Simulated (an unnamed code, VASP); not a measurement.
## One calculation of GeSO, two programs

```
CELL_PARAMETERS angstrom
3.17128 0.00000 0.00000
-1.58564 2.74641 0.00000
0.00000 0.00000 32.00000
ATOMIC_POSITIONS crystal
Ge 0.00000 0.00000 0.50525
O 0.33333 0.66667 0.53439
S 0.66667 0.33333 0.46036
```

The cell was built by a generator and needn't be a form met in nature.

Alike in both runs: functional PBE; dispersion D3(BJ); k mesh 15 × 15 × 1; occupations gaussian, width 0.02 eV; no spin polarisation.

The unnamed code relaxed the structure, and its values are those at the end. VASP's run is a single point on that final structure, the one shown.

```csv
,VASP,unnamed code
version,VASP 6.6.1,unnamed code
potentials or method,"VASP PAW PBE potentials, release 64 (Ge_d, O, S)","scalar-relativistic, plane waves, PAW"
plane-wave cutoff (eV),520,420
valence electrons in the cell,26,26
```

```tsv
	VASP	unnamed code	unnamed code less VASP
gap on the k mesh at the Fermi level (eV)	0.56	0.58	+0.015
least direct gap on the mesh (eV)	0.56	0.58	+0.015
rms of the force components (eV/Å)	0.023	0.001	-0.0220
```
